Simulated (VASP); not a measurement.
# Na3TaO4 (P-43m) in VASP: single point with PBEsol

Aim: the single point of Na3TaO4 with PBEsol.

Everything below comes from runs of VASP 6.6.1. Logs are shortened: lines on timing, memory, paths and dates and some standing lists are left out, and cuts for length are marked.

## Step 1: The structure

The structure is cubic, space group P-43m (No. 215). Conventional cell: a = 6.089 Å, b = 6.089 Å, c = 6.089 Å, α = 90.00°, β = 90.00°, γ = 90.00°. Ta (site symmetry -43m) is surrounded by 4 O at 1.86 Å. Na (site symmetry -42m) is surrounded by 4 O at 2.49 Å. Around O (site symmetry 3m) lie 1 Ta at 1.86 Å.

The cell was built by a generator and needn't be a form met in nature.

## Step 2: Single point, PBEsol

Input file INCAR:

```
ALGO = Normal
EDIFF = 1E-6
ENCUT = 520
GGA = PS
ISIF = 2
ISMEAR = 0
LASPH = T
LCHARG = F
LREAL = F
LWAVE = F
NBANDS = 38
NELM = 100
PREC = Accurate
SIGMA = 0.01
```

Input file KPOINTS:

```
k-points
0
Gamma
  4 4 4
```

Input file POSCAR:

```
Na3TaO4
1.0
    6.0886286760      0.0000000000      0.0000000000
    0.0000000000      6.0886286760      0.0000000000
    0.0000000000      0.0000000000      6.0886286760
Ta Na O
1 3 4
Direct
    0.0000000000      0.0000000000      0.0000000000
    0.0000000000      0.0000000000      0.5000000000
    0.0000000000      0.5000000000      0.0000000000
    0.5000000000      0.0000000000      0.0000000000
    0.1766544087      0.8233455913      0.8233455913
    0.8233455913      0.8233455913      0.1766544087
    0.8233455913      0.1766544087      0.8233455913
    0.1766544087      0.1766544087      0.1766544087
```

Potentials or basis: VASP PAW PBE potentials, release 64 (Ta_pv, Na_pv, O).

Run with:

```console
$ cat potpaw_PBE.64/Ta_pv/POTCAR potpaw_PBE.64/Na_pv/POTCAR potpaw_PBE.64/O/POTCAR > POTCAR
$ mpirun -np 1 vasp_std > vasp.out
```

OUTCAR:

```text
EDIFF = 1E-6
   ENCUT = 520
   GGA = PS
   ISIF = 2
   ISMEAR = 0
   LASPH = T
   LREAL = F
   NELM = 100
   PREC = Accurate

 ion  position               nearest neighbor table
   1  0.000  0.000  0.000-   5 1.86   6 1.86   7 1.86   8 1.86   3 3.04   4 3.04   2 3.04   2 3.04
                             3 3.04   4 3.04
   2  0.000  0.000  0.500-   1 3.04   1 3.04
   3  0.000  0.500  0.000-   1 3.04   1 3.04
   4  0.500  0.000  0.000-   1 3.04   1 3.04
   5  0.177  0.823  0.823-   1 1.86
   6  0.823  0.823  0.177-   1 1.86
   7  0.823  0.177  0.823-   1 1.86
   8  0.177  0.177  0.177-   1 1.86

  LATTYP: Found a simple cubic cell.
 ALAT       =     6.0886286760

  Lattice vectors:

 A1 = (   6.0886286760,   0.0000000000,   0.0000000000)
 A2 = (   0.0000000000,   6.0886286760,   0.0000000000)
 A3 = (   0.0000000000,   0.0000000000,   6.0886286760)

Analysis of symmetry for initial positions (statically):
=====================================================================
 Subroutine PRICEL returns:
 Original cell was already a primitive cell.

 Routine SETGRP: Setting up the symmetry group for a
 simple cubic supercell.

 Subroutine GETGRP returns: Found 24 space group operations
 (whereof 24 operations were pure point group operations)
 out of a pool of 48 trial point group operations.

The static configuration has the point symmetry T_d .

Analysis of symmetry for dynamics (positions and initial velocities):
=====================================================================
 Subroutine PRICEL returns:
 Original cell was already a primitive cell.

 Routine SETGRP: Setting up the symmetry group for a
 simple cubic supercell.

 Subroutine GETGRP returns: Found 24 space group operations
 (whereof 24 operations were pure point group operations)
 out of a pool of 48 trial point group operations.

The dynamic configuration has the point symmetry T_d .

 Subroutine INISYM returns: Found 24 space group operations
 (whereof 24 operations are pure point group operations),
 and found     1 'primitive' translations

----------------------------------------------------------------------------------------

                                     Primitive cell

  volume of cell :     225.7140

  direct lattice vectors                    reciprocal lattice vectors
     6.088628676  0.000000000  0.000000000     0.164240596  0.000000000  0.000000000
     0.000000000  6.088628676  0.000000000     0.000000000  0.164240596  0.000000000
     0.000000000  0.000000000  6.088628676     0.000000000  0.000000000  0.164240596

  length of vectors
     6.088628676  6.088628676  6.088628676     0.164240596  0.164240596  0.164240596

  position of ions in fractional coordinates (direct lattice)
     0.000000000  0.000000000  0.000000000
     0.000000000  0.000000000  0.500000000
     0.000000000  0.500000000  0.000000000
     0.500000000  0.000000000  0.000000000
     0.176654409  0.823345591  0.823345591
     0.823345591  0.823345591  0.176654409
     0.823345591  0.176654409  0.823345591
     0.176654409  0.176654409  0.176654409

  ion indices of the primitive-cell ions
   primitive index   ion index
                 1           1
                 2           2
                 3           3
                 4           4
                 5           5
                 6           6
                 7           7
                 8           8

----------------------------------------------------------------------------------------

 KPOINTS: k-points

Automatic generation of k-mesh.
 Grid dimensions read from file:
 generate k-points for:    4    4    4

 Generating k-lattice:

  Cartesian coordinates                     Fractional coordinates (reciprocal lattice)
     0.041060149  0.000000000  0.000000000     0.250000000  0.000000000  0.000000000
     0.000000000  0.041060149  0.000000000     0.000000000  0.250000000  0.000000000
     0.000000000  0.000000000  0.041060149     0.000000000  0.000000000  0.250000000

  Length of vectors
     0.041060149  0.041060149  0.041060149

  Shift w.r.t. Gamma in fractional coordinates (k-lattice)
     0.000000000  0.000000000  0.000000000

 Subroutine IBZKPT returns following result:
 ===========================================

 Found     10 irreducible k-points:

 Following reciprocal coordinates:
            Coordinates               Weight
  0.000000  0.000000  0.000000      1.000000
  0.250000  0.000000  0.000000      6.000000
  0.500000  0.000000  0.000000      3.000000
  0.250000  0.250000  0.000000     12.000000
  0.500000  0.250000  0.000000     12.000000
  0.500000  0.500000  0.000000      3.000000
  0.250000  0.250000  0.250000      8.000000
  0.500000  0.250000  0.250000     12.000000
  0.500000  0.500000  0.250000      6.000000
  0.500000  0.500000  0.500000      1.000000
   k-points           NKPTS =     10   k-points in BZ     NKDIM =     10   number of bands    NBANDS=     38
   number of dos      NEDOS =    301   number of ions     NIONS =      8
   total plane-waves  NPLWV = 110592
   dimension x,y,z NGX =    48 NGY =   48 NGZ =   48
   dimension x,y,z NGXF=    96 NGYF=   96 NGZF=   96
   ions per type =               1   3   4
   NGX,Y,Z   is equivalent  to a cutoff of  13.11, 13.11, 13.11 a.u.
   NGXF,Y,Z  is equivalent  to a cutoff of  26.21, 26.21, 26.21 a.u.
 SYSTEM =  unknown system
   PREC   = accura    normal or accurate (medium, high low for compatibility)
   ISTART =      0    job   : 0-new  1-cont  2-samecut
   ICHARG =      2    charge: 1-file 2-atom 10-const
   ISPIN  =      1    spin polarized calculation?
   LNONCOLLINEAR =      F non collinear calculations
   LSORBIT =      F    spin-orbit coupling
   LASPH  =      T    aspherical Exc in radial PAW
   ENCUT  =  520.0 eV  38.22 Ry    6.18 a.u.  11.32 11.32 11.32*2*pi/ulx,y,z
   NELM   =    100;   NELMIN=  2; NELMDL= -5     # of ELM steps
   EDIFF  = 0.1E-05   stopping-criterion for ELM
   LREAL  =      F    real-space projection
   EDIFFG = 0.1E-04   stopping-criterion for IOM
   NSW    =      0    number of steps for IOM
   IBRION =     -1    ionic relax: 0-MD 1-quasi-New 2-CG
   NFREE  =      0    steps in history (QN), initial steepest desc. (CG)
   ISIF   =      2    stress and relaxation
   ISYM   =      2    0-nonsym 1-usesym 2-fastsym
   POTIM  = 0.5000    time-step for ionic-motion
   TEBEG  =    0.0;   TEEND  =   0.0 temperature during run
   PSTRESS=    0.0 pullay stress
   NELECT =      56.0000    total number of electrons
   NUPDOWN=      -1.0000    fix difference up-down
   EMIN   =  10.00;   EMAX   =-10.00  energy-range for DOS
   EFERMI =   0.00;   METHOD = LEGACY
   ISMEAR =     0;   SIGMA  =   0.01  broadening in eV -4-tet -1-fermi 0-gaus
   EFERMI_NEDOS =   21; number of points for ismear=-14 and -15
   IALGO  =     38    algorithm
   IMIX   =      4    mixing-type and parameters
     AMIX     =   0.40;   BMIX     =  1.00
     AMIX_MAG =   1.60;   BMIX_MAG =  1.00
  volume/ion in A,a.u.               =      28.21       190.40
  Fermi-wavevector in a.u.,A,eV,Ry     =   1.028690  1.943943 14.397739  1.058204
  Thomas-Fermi vector in A             =   2.162700
   LORBIT       =      0    0 simple, 1 ext, 2 COOP (PROOUT), +10 PAW based schemes
   GGA     = PS    functional components
   LHFCALC =     F    Hartree Fock is set to
   AEXX    =    0.0000 exact exchange contribution
   IVDW    =     0    specifies the selected vdW correction
   LEPSILON=     F    determine dielectric tensor
   LRPA    =     F    only Hartree local field effects (RPA)
 non-spin polarized calculation
 Gauss-broadening in eV      SIGMA  =   0.01
  energy-cutoff  :      520.00
  volume of cell :      225.71
 maximum number of plane-waves:      6094
 NGX is ok and might be reduce to    48
   NGX = 23   NGY = 23   NGZ = 23

 number of electron      55.9999987 magnetization

 Free energy of the ion-electron system (eV)
  ---------------------------------------------------
  ext. energy  EPLUGINS =         0.00000000
  ---------------------------------------------------
  free energy    TOTEN  =       -53.84290425 eV

  energy without entropy =      -53.84290425  energy(sigma->0) =      -53.84290425

 E-fermi :  -3.1137     XC(G=0):  -5.8649

 val. band max:       -3.1813691385   @ k =   0.5000   0.5000   0.0000
 cond. band min:       0.6240347327   @ k =   0.0000   0.0000   0.0000
 fundamental gap:      3.8054038712
 Fermi energy:        -3.1136598639

 k-point     1 :       0.0000    0.0000    0.0000
  band No.  band energies     occupation
      1     -35.4322      2.00000
      2     -35.4322      2.00000
      3     -35.4322      2.00000
      4     -24.4033      2.00000
      5     -24.4033      2.00000
      6     -24.4033      2.00000
[... 30 lines left out ...]
     37       5.6987      0.00000
     38       5.8750      0.00000

 k-point     2 :       0.2500    0.0000    0.0000
  band No.  band energies     occupation
      1     -35.4322      2.00000
      2     -35.4322      2.00000
      3     -35.4318      2.00000
      4     -24.4029      2.00000
      5     -24.4029      2.00000
      6     -24.4025      2.00000
[... 30 lines left out ...]
     37       5.6915      0.00000
     38       6.1085      0.00000

 k-point     3 :       0.5000    0.0000    0.0000
  band No.  band energies     occupation
      1     -35.4321      2.00000
      2     -35.4321      2.00000
      3     -35.4313      2.00000
      4     -24.4025      2.00000
      5     -24.4025      2.00000
      6     -24.4005      2.00000
[... 30 lines left out ...]
     37       6.2483      0.00000
     38       6.3171      0.00000

 k-point     4 :       0.2500    0.2500    0.0000
  band No.  band energies     occupation
      1     -35.4322      2.00000
      2     -35.4318      2.00000
      3     -35.4318      2.00000
      4     -24.4038      2.00000
      5     -24.4028      2.00000
      6     -24.4015      2.00000
[... 30 lines left out ...]
     37       5.5721      0.00000
     38       6.0609      0.00000

 k-point     5 :       0.5000    0.2500    0.0000
  band No.  band energies     occupation
      1     -35.4321      2.00000
      2     -35.4317      2.00000
      3     -35.4313      2.00000
      4     -24.4035      2.00000
      5     -24.4033      2.00000
      6     -24.4007      2.00000
[... 30 lines left out ...]
     37       5.0177      0.00000
     38       6.1343      0.00000

 k-point     6 :       0.5000    0.5000    0.0000
  band No.  band energies     occupation
      1     -35.4321      2.00000
      2     -35.4313      2.00000
      3     -35.4313      2.00000
      4     -24.4056      2.00000
      5     -24.4043      2.00000
      6     -24.4007      2.00000
[... 30 lines left out ...]
     37       4.6643      0.00000
     38       6.3680      0.00000

 k-point     7 :       0.2500    0.2500    0.2500
  band No.  band energies     occupation
      1     -35.4317      2.00000
      2     -35.4317      2.00000
      3     -35.4317      2.00000
      4     -24.4057      2.00000
      5     -24.4021      2.00000
      6     -24.4021      2.00000
[... 30 lines left out ...]
     37       4.6897      0.00000
     38       5.9688      0.00000

 k-point     8 :       0.5000    0.2500    0.2500
  band No.  band energies     occupation
      1     -35.4317      2.00000
      2     -35.4317      2.00000
      3     -35.4313      2.00000
      4     -24.4076      2.00000
      5     -24.4027      2.00000
      6     -24.4022      2.00000
[... 30 lines left out ...]
     37       4.9154      0.00000
     38       5.3145      0.00000

 k-point     9 :       0.5000    0.5000    0.2500
  band No.  band energies     occupation
      1     -35.4317      2.00000
      2     -35.4313      2.00000
      3     -35.4313      2.00000
      4     -24.4117      2.00000
      5     -24.4036      2.00000
      6     -24.4024      2.00000
[... 30 lines left out ...]
     37       4.6782      0.00000
     38       5.3980      0.00000

 k-point    10 :       0.5000    0.5000    0.5000
  band No.  band energies     occupation
      1     -35.4313      2.00000
      2     -35.4313      2.00000
      3     -35.4313      2.00000
      4     -24.4167      2.00000
      5     -24.4035      2.00000
      6     -24.4035      2.00000
[... 30 lines left out ...]
     37       4.2941      0.00000
     38       4.9051      0.00000

------------------------ aborting loop because EDIFF is reached ----------------------------------------

  FORCE on cell =-STRESS in cart. coord.  units (eV):
  Direction    XX          YY          ZZ          XY          YZ          ZX
  --------------------------------------------------------------------------------------
  -------------------------------------------------------------------------------------
  Total       -1.0457150     -1.0457150     -1.0457150     -0.0000000      0.0000000      0.0000000
  in kB       -7.4227607     -7.4227607     -7.4227607     -0.0000000      0.0000000      0.0000000
  external PRESSURE =      -7.4227607 kB  Pullay stress =       0.0000000 kB

 VOLUME and BASIS-vectors are now :
 -----------------------------------------------------------------------------
  energy-cutoff  :      520.00
  volume of cell :      225.71
      direct lattice vectors                 reciprocal lattice vectors
     6.088628676  0.000000000  0.000000000     0.164240596  0.000000000  0.000000000
     0.000000000  6.088628676  0.000000000     0.000000000  0.164240596  0.000000000
     0.000000000  0.000000000  6.088628676     0.000000000  0.000000000  0.164240596

 POSITION                                       TOTAL-FORCE (eV/Angst)
 -----------------------------------------------------------------------------------
      0.00000      0.00000      0.00000         0.000000      0.000000      0.000000
      0.00000      0.00000      3.04431         0.000000      0.000000      0.000000
      0.00000      3.04431      0.00000         0.000000      0.000000      0.000000
      3.04431      0.00000      0.00000         0.000000      0.000000      0.000000
      1.07558      5.01305      5.01305        -0.117830      0.117830      0.117830
      5.01305      5.01305      1.07558         0.117830      0.117830     -0.117830
      5.01305      1.07558      5.01305         0.117830     -0.117830      0.117830
      1.07558      1.07558      1.07558        -0.117830     -0.117830     -0.117830
 -----------------------------------------------------------------------------------
    total drift:                                0.000000      0.000000      0.000000

  FREE ENERGIE OF THE ION-ELECTRON SYSTEM (eV)
  ---------------------------------------------------
  free  energy   TOTEN  =       -53.8429042455 eV

  energy  without entropy=      -53.8429042455  energy(sigma->0) =      -53.84290425
```

Wall time 94 s (1 thread of Intel Xeon Platinum 8488C (Sapphire Rapids), shared host); peak memory 0.35 GiB.

Results:

```
Free energy            : -53.8429 eV
Pressure               : -0.7 GPa
Largest force          : 0.204 eV/Å
Band gap on the k mesh : 3.81 eV, indirect (least direct gap 3.88 eV)
```

Forces on the atoms (eV/Å):
```
Ta   0.000  0.000  0.000
Na   0.000  0.000  0.000
Na   0.000  0.000  0.000
Na   0.000  0.000  0.000
O   -0.118  0.118  0.118
O    0.118  0.118 -0.118
O    0.118 -0.118  0.118
O   -0.118 -0.118 -0.118
```

Caveat: the PAW data sets were made with another functional, which shifts forces and pressure a little; spin-orbit coupling is left out, which moves the levels of the heavy elements.
